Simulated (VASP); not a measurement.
Method: vdW-DF-cx, VASP's PBE PAW potentials (set 64) (plane waves; VASP).

The input files of a VASP run:

POSCAR:
```
MoSe2
1
    1.6407605851    -2.8418811147     0.0000000000
    1.6407605851     2.8418811147     0.0000000000
    0.0000000000     0.0000000000    12.9792835506
Mo Se
2 4
Direct
  0.3333330000   0.6666670000   0.2500000000
  0.6666670000   0.3333330000   0.7500000000
  0.3333330000   0.6666670000   0.8791250114
  0.6666670000   0.3333330000   0.3791250114
  0.6666670000   0.3333330000   0.1208749886
  0.3333330000   0.6666670000   0.6208749886
```

File KPOINTS:
```
Automatic mesh
0
Gamma
8 8 2
0 0 0
```

**INCAR**
```
SYSTEM  =  MoSe2
PREC  =  Accurate; ENCUT  =  520; LREAL  =  .FALSE.
LASPH  =  .TRUE.
EDIFF  =  1E-7; NELM  =  100; ALGO  =  Normal
LMAXMIX  =  4
ISMEAR  =  0; SIGMA  =  0.05
GGA  =  CX; LUSE_VDW  =  .TRUE.; AGGAC  =  0.0
IBRION  =  2; NSW  =  30; ISIF  =  4
EDIFFG  =  -0.01
LWAVE  =  .FALSE.; LCHARG  =  .FALSE.
```

POTCAR, in this order: Mo_sv Se (PBE.64 set). Program: vasp_std.

Problem. Estimate the energy per atom (σ→0).

Solution. 
```json
{
 "energy per atom (σ→0)": "-4.825 eV/atom"
}
```

File OSZICAR:
```
...
DAV:   1    -0.289508166038E+02   -0.13126E-03   -0.70152E-03  1268   0.479E-01    0.669E-02
DAV:   2    -0.289507725985E+02    0.44005E-04   -0.46449E-04  1393   0.111E-01    0.342E-02
DAV:   3    -0.289507601977E+02    0.12401E-04   -0.49007E-05  1544   0.397E-02    0.128E-02
DAV:   4    -0.289507562213E+02    0.39765E-05   -0.20541E-05  1566   0.215E-02    0.679E-03
DAV:   5    -0.289507556574E+02    0.56390E-06   -0.29951E-06  1394   0.810E-03    0.156E-03
DAV:   6    -0.289507555371E+02    0.12027E-06   -0.23224E-07  1088   0.290E-03    0.610E-04
DAV:   7    -0.289507555112E+02    0.25917E-07   -0.21827E-08   823   0.941E-04
   2 F= -.28950756E+02 E0= -.28950756E+02  d E =-.701925E-04
```

The compound is MoSe2 in the 2H layered structure. This run relaxes it. Symmetry was kept, so distortions that lower it aren't found.
